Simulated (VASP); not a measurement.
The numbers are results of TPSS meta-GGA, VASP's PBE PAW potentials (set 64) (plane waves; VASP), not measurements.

VASP input:

### POSCAR
```
LiCl
1
    0.0000000000     2.5700000000     2.5700000000
    2.5700000000     0.0000000000     2.5700000000
    2.5700000000     2.5700000000     0.0000000000
Li Cl
1 1
Direct
  0.0000000000   0.0000000000   0.0000000000
  0.5000000000   0.5000000000   0.5000000000
```

KPOINTS:
```
Automatic mesh
0
Gamma
8 8 8
0 0 0
```

### INCAR
```
! general
SYSTEM   =  LiCl
PREC     =  Accurate
ENCUT    =  520
LREAL    =  .False.   ! projection in real space or not
LASPH    =  .True.   ! aspherical one-centre terms

! electronic loop
EDIFF    =  1E-6   ! SCF stop (eV)
NELM     =  100   ! most electronic steps
ALGO     =  Normal   ! blocked Davidson
LMIXTAU  =  .True.

! smearing
ISMEAR   =  0   ! Gaussian
SIGMA    =  0.05   ! width (eV)

! functional
METAGGA  =  TPSS

! ions
IBRION   =  2
NSW      =  60   ! most ionic steps
ISIF     =  3   ! ions, shape and volume
EDIFFG   =  -0.01   ! ionic stop

! output
LWAVE    =  .False.
LCHARG   =  .False.
```

POTCAR, in this order: Li_sv Cl (PBE.64 set). Program: vasp_std.

Output

File OSZICAR:
```
...
DAV:  11    -0.137885857692E+02    0.24691E-01   -0.14504E-02   541   0.136E+00    0.295E-01
DAV:  12    -0.138109695008E+02   -0.22384E-01   -0.82104E-03   620   0.141E+00    0.312E-01
DAV:  13    -0.138152478595E+02   -0.42784E-02   -0.10413E-03   704   0.376E-01    0.272E-01
DAV:  14    -0.138157299916E+02   -0.48213E-03   -0.58581E-05   550   0.108E-01    0.251E-01
DAV:  15    -0.138183063097E+02   -0.25763E-02   -0.20209E-04   528   0.241E-01    0.210E-01
DAV:  16    -0.138257996666E+02   -0.74934E-02   -0.27156E-03   522   0.919E-01    0.132E-01
DAV:  17    -0.138263295405E+02   -0.52987E-03   -0.64674E-04   727   0.231E-01    0.708E-02
DAV:  18    -0.138265578983E+02   -0.22836E-03   -0.56033E-05   592   0.938E-02    0.650E-02
DAV:  19    -0.138266290052E+02   -0.71107E-04   -0.92686E-06   669   0.349E-02    0.634E-02
DAV:  20    -0.138265538473E+02    0.75158E-04   -0.23807E-05   567   0.614E-02    0.522E-02
DAV:  21    -0.138262302682E+02    0.32358E-03   -0.27032E-05   524   0.777E-02    0.635E-02
DAV:  22    -0.138264093948E+02   -0.17913E-03   -0.21475E-05   629   0.526E-02    0.664E-02
DAV:  23    -0.138263991139E+02    0.10281E-04   -0.59009E-05   565   0.619E-02    0.475E-02
DAV:  24    -0.138265576267E+02   -0.15851E-03   -0.33177E-05   643   0.664E-02    0.372E-02
DAV:  25    -0.138266763474E+02   -0.11872E-03   -0.47868E-05   579   0.711E-02    0.261E-02
DAV:  26    -0.138268175586E+02   -0.14121E-03   -0.43267E-05   616   0.784E-02    0.174E-02
DAV:  27    -0.138268472840E+02   -0.29725E-04   -0.11597E-05   670   0.327E-02    0.138E-02
DAV:  28    -0.138268855190E+02   -0.38235E-04   -0.34258E-06   554   0.258E-02    0.130E-02
DAV:  29    -0.138268920611E+02   -0.65420E-05   -0.79719E-06   540   0.257E-02    0.108E-02
DAV:  30    -0.138269238592E+02   -0.31798E-04   -0.17521E-06   530   0.236E-02    0.105E-02
DAV:  31    -0.138269234643E+02    0.39493E-06   -0.38726E-06   541   0.214E-02
   2 F= -.13826923E+02 E0= -.13826923E+02  d E =-.515489E-02
       N       E                     dE             d eps       ncg     rms          rms(c)
DAV:   1    -0.138549359802E+02   -0.28012E-01   -0.37735E-01   699   0.433E+00    0.840E-01
DAV:   2    -0.138285801797E+02    0.26356E-01   -0.13542E-01   550   0.264E+00    0.398E-01
DAV:   3    -0.142594380101E+02   -0.43086E+00   -0.30351E+00   554   0.134E+01    0.202E+00
DAV:   4    -0.140254502939E+02    0.23399E+00   -0.70487E-01   751   0.673E+00    0.877E-01
DAV:   5    -0.140602865176E+02   -0.34836E-01   -0.28319E-02   549   0.211E+00    0.872E-01
DAV:   6    -0.139320472001E+02    0.12824E+00   -0.47968E-01   544   0.590E+00    0.178E-01
DAV:   7    -0.138572252441E+02    0.74822E-01   -0.81627E-01   561   0.106E+01    0.647E-01
DAV:   8    -0.138050178181E+02    0.52207E-01   -0.79151E-02   556   0.432E+00    0.504E-01
DAV:   9    -0.137795250879E+02    0.25493E-01   -0.23442E-02   740   0.131E+00    0.431E-01
DAV:  10    -0.138174399144E+02   -0.37915E-01   -0.22487E-02   651   0.173E+00    0.594E-01
DAV:  11    -0.137743297528E+02    0.43110E-01   -0.16886E-02   701   0.192E+00    0.611E-01
DAV:  12    -0.137687427936E+02    0.55870E-02   -0.12088E-03   669   0.457E-01    0.683E-01
DAV:  13    -0.137585986941E+02    0.10144E-01   -0.10031E-03   777   0.485E-01    0.730E-01
DAV:  14    -0.137288030616E+02    0.29796E-01   -0.10774E-02   632   0.984E-01    0.656E-01
DAV:  15    -0.137942093035E+02   -0.65406E-01   -0.27167E-02   709   0.255E+00    0.517E-01
DAV:  16    -0.138146217770E+02   -0.20412E-01   -0.10100E-02   609   0.161E+00    0.358E-01
DAV:  17    -0.138193404916E+02   -0.47187E-02   -0.76222E-04   679   0.450E-01    0.310E-01
DAV:  18    -0.138154873337E+02    0.38532E-02   -0.79241E-04   537   0.308E-01    0.270E-01
DAV:  19    -0.138229202386E+02   -0.74329E-02   -0.13022E-03   522   0.664E-01    0.231E-01
DAV:  20    -0.138251689063E+02   -0.22487E-02   -0.28081E-04   524   0.280E-01    0.177E-01
DAV:  21    -0.138259587599E+02   -0.78985E-03   -0.20159E-04   750   0.152E-01    0.132E-01
DAV:  22    -0.138270941434E+02   -0.11354E-02   -0.14627E-04   552   0.182E-01    0.106E-01
DAV:  23    -0.138276095389E+02   -0.51540E-03   -0.90951E-05   658   0.110E-01    0.881E-02
DAV:  24    -0.138277341652E+02   -0.12463E-03   -0.63655E-06   572   0.331E-02    0.876E-02
DAV:  25    -0.138278364816E+02   -0.10232E-03   -0.68718E-06   533   0.313E-02    0.914E-02
DAV:  26    -0.138280158508E+02   -0.17937E-03   -0.21619E-05   638   0.545E-02    0.786E-02
DAV:  27    -0.138284558391E+02   -0.43999E-03   -0.19145E-04   547   0.148E-01    0.534E-02
DAV:  28    -0.138287788385E+02   -0.32300E-03   -0.15457E-04   639   0.145E-01    0.372E-02
DAV:  29    -0.138289293769E+02   -0.15054E-03   -0.51659E-05   568   0.898E-02    0.328E-02
DAV:  30    -0.138289858327E+02   -0.56456E-04   -0.53456E-05   662   0.700E-02    0.282E-02
DAV:  31    -0.138290131590E+02   -0.27326E-04   -0.82833E-06   693   0.329E-02    0.268E-02
DAV:  32    -0.138289944757E+02    0.18683E-04   -0.10191E-05   526   0.384E-02    0.223E-02
DAV:  33    -0.138289982517E+02   -0.37761E-05   -0.40134E-05   555   0.468E-02    0.103E-02
DAV:  34    -0.138290052886E+02   -0.70369E-05   -0.40664E-06   613   0.245E-02    0.235E-03
DAV:  35    -0.138290070834E+02   -0.17948E-05   -0.59153E-06   546   0.269E-02    0.416E-03
DAV:  36    -0.138290062958E+02    0.78764E-06   -0.20116E-06   528   0.185E-02
   3 F= -.13829006E+02 E0= -.13829006E+02  d E =-.723772E-02
       N       E                     dE             d eps       ncg     rms          rms(c)
DAV:   1    -0.138338586845E+02   -0.48516E-02   -0.68256E-02   689   0.184E+00    0.360E-01
DAV:   2    -0.138314327160E+02    0.24260E-02   -0.42785E-02   548   0.153E+00    0.215E-01
DAV:   3    -0.139334800961E+02   -0.10205E+00   -0.76060E-01   551   0.693E+00    0.802E-01
DAV:   4    -0.139234136012E+02    0.10066E-01   -0.17821E-01   693   0.447E+00    0.395E-01
DAV:   5    -0.138768010163E+02    0.46613E-01   -0.10044E-01   559   0.347E+00    0.181E-01
DAV:   6    -0.138299606387E+02    0.46840E-01   -0.19288E-01   543   0.547E+00    0.126E-01
DAV:   7    -0.138311171820E+02   -0.11565E-02   -0.94057E-03   750   0.950E-01    0.168E-01
DAV:   8    -0.138264322074E+02    0.46850E-02   -0.57422E-03   530   0.109E+00    0.134E-01
DAV:   9    -0.138290995421E+02   -0.26673E-02   -0.10910E-03   530   0.543E-01    0.114E-01
DAV:  10    -0.138271114919E+02    0.19881E-02   -0.15760E-03   540   0.457E-01    0.711E-02
DAV:  11    -0.138282431038E+02   -0.11316E-02   -0.28341E-04   530   0.269E-01    0.694E-02
DAV:  12    -0.138283625048E+02   -0.11940E-03   -0.52879E-05   650   0.609E-02    0.580E-02
DAV:  13    -0.138286366324E+02   -0.27413E-03   -0.86927E-05   644   0.901E-02    0.422E-02
DAV:  14    -0.138291544804E+02   -0.51785E-03   -0.71314E-04   576   0.236E-01    0.218E-02
DAV:  15    -0.138295811010E+02   -0.42662E-03   -0.15579E-03   560   0.344E-01    0.631E-02
DAV:  16    -0.138296073350E+02   -0.26234E-04   -0.13084E-04   811   0.114E-01    0.679E-02
DAV:  17    -0.138296531742E+02   -0.45839E-04   -0.33587E-05   767   0.405E-02    0.686E-02
DAV:  18    -0.138298993224E+02   -0.24615E-03   -0.74464E-05   548   0.753E-02    0.787E-02
DAV:  19    -0.138298067295E+02    0.92593E-04   -0.13263E-05   622   0.447E-02    0.735E-02
DAV:  20    -0.138293602591E+02    0.44647E-03   -0.29701E-04   547   0.164E-01    0.512E-02
DAV:  21    -0.138291278130E+02    0.23245E-03   -0.36077E-04   565   0.134E-01    0.318E-02
DAV:  22    -0.138291683386E+02   -0.40526E-04   -0.65272E-05   744   0.716E-02    0.258E-02
DAV:  23    -0.138291954739E+02   -0.27135E-04   -0.47658E-06   530   0.285E-02    0.276E-02
DAV:  24    -0.138291775433E+02    0.17931E-04   -0.13361E-05   542   0.308E-02    0.219E-02
DAV:  25    -0.138291590158E+02    0.18528E-04   -0.57643E-05   563   0.558E-02    0.107E-02
DAV:  26    -0.138291718619E+02   -0.12846E-04   -0.17987E-05   693   0.412E-02    0.614E-03
DAV:  27    -0.138291730694E+02   -0.12075E-05   -0.57087E-06   667   0.235E-02    0.328E-03
DAV:  28    -0.138291730848E+02   -0.15335E-07   -0.45105E-07   542   0.956E-03
   4 F= -.13829173E+02 E0= -.13829173E+02  d E =-.740451E-02
```

**OUTCAR**
```
------------------------ aborting loop because EDIFF is reached ----------------------------------------
  FORCE on cell =-STRESS in cart. coord.  units (eV):
  Direction    XX          YY          ZZ          XY          YZ          ZX
  --------------------------------------------------------------------------------------
  Total        0.0041964      0.0041964      0.0041964      0.0000000      0.0000000      0.0000000
  in kB        0.2080250      0.2080250      0.2080250      0.0000000      0.0000000      0.0000000
  external PRESSURE =       0.2080250 kB  Pullay stress =       0.0000000 kB
  volume of cell :       32.32
      direct lattice vectors                 reciprocal lattice vectors
    -0.000000000  2.528206399  2.528206399    -0.197768663  0.197768663  0.197768663
     2.528206399 -0.000000000  2.528206399     0.197768663 -0.197768663  0.197768663
     2.528206399  2.528206399 -0.000000000     0.197768663  0.197768663 -0.197768663
  FREE ENERGIE OF THE ION-ELECTRON SYSTEM (eV)
  ---------------------------------------------------
  free  energy   TOTEN  =       -13.8291730848 eV

  energy  without entropy=      -13.8291730848  energy(sigma->0) =      -13.82917308

 reached required accuracy - stopping structural energy minimisation
```
(Selected blocks of OUTCAR.)

**CONTCAR**
```
LiCl
   1.00000000000000
    -0.0000000000000000    2.5282063994958963    2.5282063994958963
     2.5282063994958963   -0.0000000000000000    2.5282063994958963
     2.5282063994958963    2.5282063994958963   -0.0000000000000000
  Li              Cl
     1     1
Direct
     0.0000000000000000    0.0000000000000000    1.0000000000000000
     0.5000000000000000    0.5000000000000000    0.5000000000000000
```

File OUTCAR:
```
 val. band max:        0.7239585827   @ k =   0.0000   0.0000   0.0000

 cond. band min:       7.4533070994   @ k =   0.0000   0.0000   0.0000


 Fermi energy:         0.9508744037

 k-point     1 :       0.0000    0.0000    0.0000
  band No.  band energies     occupation
      1     -43.5852      2.00000
      2     -13.1536      2.00000
      3       0.7240      2.00000
      4       0.7240      2.00000
      5       0.7240      2.00000
      6       7.4533      0.00000
      7      12.9437      0.00000
      8      12.9437      0.00000
      9      12.9437      0.00000

 k-point     2 :       0.1250    0.0000    0.0000
  band No.  band energies     occupation
      1     -43.5831      2.00000
      2     -13.0680      2.00000
      3       0.1515      2.00000
      4       0.6784      2.00000
      5       0.6784      2.00000
      6       7.9389      0.00000
      7      12.1426      0.00000
      8      12.8782      0.00000
      9      12.8784      0.00000

 k-point     3 :       0.2500    0.0000    0.0000
  band No.  band energies     occupation
      1     -43.5823      2.00000
      2     -12.8494      2.00000
      3      -0.9967      2.00000
      4       0.5744      2.00000
      5       0.5744      2.00000
      6       8.2970      0.00000
      7      11.7230      0.00000
      8      11.7232      0.00000
      9      12.0970      0.00000

 k-point     4 :       0.3750    0.0000    0.0000
  band No.  band energies     occupation
      1     -43.5808      2.00000
      2     -12.6100      2.00000
      3      -1.9713      2.00000
      4       0.4782      2.00000
      5       0.4782      2.00000
      6       7.9205      0.00000
      7      10.8022      0.00000
      8      10.8025      0.00000
      9      13.4936      0.00000

 k-point     5 :       0.5000    0.0000    0.0000
  band No.  band energies     occupation
      1     -43.5804      2.00000
      2     -12.5037      2.00000
      3      -2.3465      2.00000
...
```

Energy and stress use the plane-wave basis of the starting cell.

The compound is LiCl in the rock salt structure. This run relaxes it. Symmetry was kept, so distortions that lower it aren't found.
